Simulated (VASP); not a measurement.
Calculation: PBE GGA, VASP's PBE PAW potentials (set 64) (plane waves; VASP).

Input for VASP

### INCAR
```
SYSTEM=Li2S
PREC=Accurate; ENCUT=520; LREAL=.FALSE.
LASPH=.TRUE.
EDIFF=1E-6; NELM=100; ALGO=Normal
ISMEAR=0; SIGMA=0.05
GGA=PE
ISIF=2
LWAVE=.FALSE.; LCHARG=.FALSE.
```

File POSCAR:
```
Li2S
1
    0.0000000000     2.8600000000     2.8600000000
    2.8600000000     0.0000000000     2.8600000000
    2.8600000000     2.8600000000     0.0000000000
Li S
2 1
Direct
  0.2500000000   0.2500000000   0.2500000000
  0.7500000000   0.7500000000   0.7500000000
  0.0000000000   0.0000000000   0.0000000000
```

**KPOINTS**
```
Automatic mesh
0
Gamma
7 7 7
0 0 0
```

POTCAR, in this order: Li_sv S (PBE.64 set). Program: vasp_std.

Output of the run:

### OUTCAR
```
 ion  position               nearest neighbor table
   1  0.250  0.250  0.250-   3 2.48   3 2.48   3 2.48   3 2.48
   2  0.750  0.750  0.750-   3 2.48   3 2.48   3 2.48   3 2.48
   3  0.000  0.000  0.000-   2 2.48   2 2.48   2 2.48   1 2.48   2 2.48   1 2.48   1 2.48   1 2.48
  LATTYP: Found a face centered cubic cell.
 ALAT       =     5.7200000000
 Subroutine PRICEL returns:
 Original cell was already a primitive cell.
 Subroutine GETGRP returns: Found 48 space group operations
The static configuration has the point symmetry O_h .
The dynamic configuration has the point symmetry O_h .
 Subroutine INISYM returns: Found 48 space group operations
 Subroutine IBZKPT returns following result:
 Found     20 irreducible k-points:

 Following reciprocal coordinates:
            Coordinates               Weight
  0.000000  0.000000  0.000000      1.000000
  0.142857  0.000000  0.000000      8.000000
  0.285714  0.000000  0.000000      8.000000
  0.428571  0.000000  0.000000      8.000000
  0.142857  0.142857  0.000000      6.000000
  0.285714  0.142857  0.000000     24.000000
  0.428571  0.142857  0.000000     24.000000
 -0.428571  0.142857  0.000000     24.000000
 -0.285714  0.142857  0.000000     24.000000
 -0.142857  0.142857  0.000000     12.000000
  0.285714  0.285714  0.000000      6.000000
  0.428571  0.285714  0.000000     24.000000
 -0.428571  0.285714  0.000000     24.000000
 -0.285714  0.285714  0.000000     12.000000
  0.428571  0.428571  0.000000      6.000000
 -0.428571  0.428571  0.000000     12.000000
  0.428571  0.285714  0.142857     24.000000
 -0.428571  0.285714  0.142857     48.000000
 -0.428571  0.428571  0.142857     24.000000
 -0.285714  0.428571  0.142857     24.000000
   k-points           NKPTS =     20   k-points in BZ     NKDIM =     20   number of bands    NBANDS=     10
   number of dos      NEDOS =    301   number of ions     NIONS =      3
   total plane-waves  NPLWV =  27000
   dimension x,y,z NGX =    30 NGY =   30 NGZ =   30
   dimension x,y,z NGXF=    60 NGYF=   60 NGZF=   60
   ions per type =               2   1
   PREC   = accura    normal or accurate (medium, high low for compatibility)
   ISTART =      0    job   : 0-new  1-cont  2-samecut
   ICHARG =      2    charge: 1-file 2-atom 10-const
   ISPIN  =      1    spin polarized calculation?
   LNONCOLLINEAR =      F non collinear calculations
   LSORBIT =      F    spin-orbit coupling
   INIWAV =      1    electr: 0-lowe 1-rand  2-diag
   ENCUT  =  520.0 eV  38.22 Ry    6.18 a.u.   7.52  7.52  7.52*2*pi/ulx,y,z
   NELM   =    100;   NELMIN=  2; NELMDL= -5     # of ELM steps
   EDIFF  = 0.1E-05   stopping-criterion for ELM
   LREAL  =      F    real-space projection
   NLSPLINE    = F    spline interpolate recip. space projectors
   LMAXMIX     =    2 max onsite mixed and CHGCAR
   VOSKOWN=      0    Vosko Wilk Nusair interpolation
   EDIFFG = 0.1E-04   stopping-criterion for IOM
   NSW    =      0    number of steps for IOM
   NBLOCK =      1;   KBLOCK =      1    inner block; outer block
   IBRION =     -1    ionic relax: 0-MD 1-quasi-New 2-CG
   NFREE  =      0    steps in history (QN), initial steepest desc. (CG)
   ISIF   =      2    stress and relaxation
   ISYM   =      2    0-nonsym 1-usesym 2-fastsym
   TEIN   =    0.0    initial temperature
   TEBEG  =    0.0;   TEEND  =   0.0 temperature during run
   SMASS  =  -3.00    Nose mass-parameter (am)
   PSTRESS=    0.0 pullay stress
   NELECT =      12.0000    total number of electrons
   EFERMI =   0.00;   METHOD = LEGACY
   ISMEAR =     0;   SIGMA  =   0.05  broadening in eV -4-tet -1-fermi 0-gaus
   IALGO  =     38    algorithm
   LDIAG  =      T    sub-space diagonalisation (order eigenvalues)
   IMIX   =      4    mixing-type and parameters
     AMIX     =   0.40;   BMIX     =  1.00
...
```

File OSZICAR:
```
       N       E                     dE             d eps       ncg     rms          rms(c)
DAV:   1     0.408037453569E+02    0.40804E+02   -0.56900E+03   400   0.117E+03
DAV:   2    -0.590352731337E+01   -0.46707E+02   -0.44506E+02   486   0.202E+02
DAV:   3    -0.120307850131E+02   -0.61273E+01   -0.61085E+01   698   0.568E+01
DAV:   4    -0.122966307754E+02   -0.26585E+00   -0.26565E+00   600   0.133E+01
DAV:   5    -0.123008974678E+02   -0.42667E-02   -0.42665E-02   616   0.157E+00    0.384E+00
DAV:   6    -0.119989401422E+02    0.30196E+00   -0.68159E-01   424   0.371E+00    0.293E+00
DAV:   7    -0.119845265743E+02    0.14414E-01   -0.19328E-01   556   0.219E+00    0.178E+00
DAV:   8    -0.119958369459E+02   -0.11310E-01   -0.34589E-02   526   0.130E+00    0.574E-01
DAV:   9    -0.119951112397E+02    0.72571E-03   -0.23478E-03   514   0.283E-01    0.229E-01
DAV:  10    -0.119957445017E+02   -0.63326E-03   -0.15164E-03   442   0.241E-01    0.130E-01
DAV:  11    -0.119957379290E+02    0.65726E-05   -0.77607E-05   566   0.681E-02    0.372E-02
DAV:  12    -0.119957450009E+02   -0.70719E-05   -0.10046E-05   442   0.240E-02    0.442E-03
DAV:  13    -0.119957446253E+02    0.37560E-06   -0.27434E-06   530   0.105E-02
   1 F= -.11995745E+02 E0= -.11995745E+02  d E =-.542365E-16
```

File OUTCAR:
```
------------------------ aborting loop because EDIFF is reached ----------------------------------------
  FORCE on cell =-STRESS in cart. coord.  units (eV):
  Direction    XX          YY          ZZ          XY          YZ          ZX
  --------------------------------------------------------------------------------------
  Total       -0.1127948     -0.1127948     -0.1127948      0.0000000      0.0000000     -0.0000000
  in kB       -3.8625272     -3.8625272     -3.8625272      0.0000000      0.0000000     -0.0000000
  external PRESSURE =      -3.8625272 kB  Pullay stress =       0.0000000 kB
  volume of cell :       46.79
      direct lattice vectors                 reciprocal lattice vectors
     0.000000000  2.860000000  2.860000000    -0.174825175  0.174825175  0.174825175
     2.860000000  0.000000000  2.860000000     0.174825175 -0.174825175  0.174825175
     2.860000000  2.860000000  0.000000000     0.174825175  0.174825175 -0.174825175
 POSITION                                       TOTAL-FORCE (eV/Angst)
 -----------------------------------------------------------------------------------
      1.43000      1.43000      1.43000        -0.000000     -0.000000     -0.000000
      4.29000      4.29000      4.29000         0.000000      0.000000      0.000000
      0.00000      0.00000      0.00000        -0.000000      0.000000     -0.000000
 -----------------------------------------------------------------------------------
    total drift:                                0.000000     -0.000000      0.000000
  FREE ENERGIE OF THE ION-ELECTRON SYSTEM (eV)
  ---------------------------------------------------
  free  energy   TOTEN  =       -11.9957446253 eV

  energy  without entropy=      -11.9957446253  energy(sigma->0) =      -11.99574463
```
(Selected blocks of OUTCAR.)

OUTCAR:
```
 val. band max:        1.3943219939   @ k =   0.0000   0.0000   0.0000

 cond. band min:       4.9354390607   @ k =   0.4286   0.4286   0.0000


 Fermi energy:         1.6642565936

 k-point     1 :       0.0000    0.0000    0.0000
  band No.  band energies     occupation
      1     -42.8086      2.00000
      2     -42.7679      2.00000
      3      -9.5981      2.00000
      4       1.3943      2.00000
      5       1.3943      2.00000
      6       1.3943      2.00000
      7       5.6120      0.00000
      8       7.6180      0.00000
      9       7.6181      0.00000
     10       7.6181      0.00000

 k-point     2 :       0.1429    0.0000    0.0000
  band No.  band energies     occupation
      1     -42.8065      2.00000
      2     -42.7698      2.00000
      3      -9.5265      2.00000
      4       0.6600      2.00000
      5       1.2845      2.00000
      6       1.2845      2.00000
      7       6.1420      0.00000
      8       7.9091      0.00000
      9       7.9091      0.00000
     10       8.0577      0.00000

 k-point     3 :       0.2857    0.0000    0.0000
  band No.  band energies     occupation
      1     -42.8006      2.00000
      2     -42.7751      2.00000
      3      -9.3531      2.00000
      4      -0.5530      2.00000
      5       1.0675      2.00000
      6       1.0675      2.00000
      7       6.8873      0.00000
      8       8.1823      0.00000
      9       8.1823      0.00000
     10       9.0151      0.00000

 k-point     4 :       0.4286    0.0000    0.0000
  band No.  band energies     occupation
      1     -42.7921      2.00000
      2     -42.7830      2.00000
      3      -9.1991      2.00000
      4      -1.3341      2.00000
      5       0.9162      2.00000
      6       0.9162      2.00000
      7       7.3805      0.00000
      8       8.0045      0.00000
      9       8.0045      0.00000
     10       9.6644      0.00000

 k-point     5 :       0.1429    0.1429    0.0000
...
```

The compound is Li2S in the antifluorite structure. The cell was not relaxed at this level.
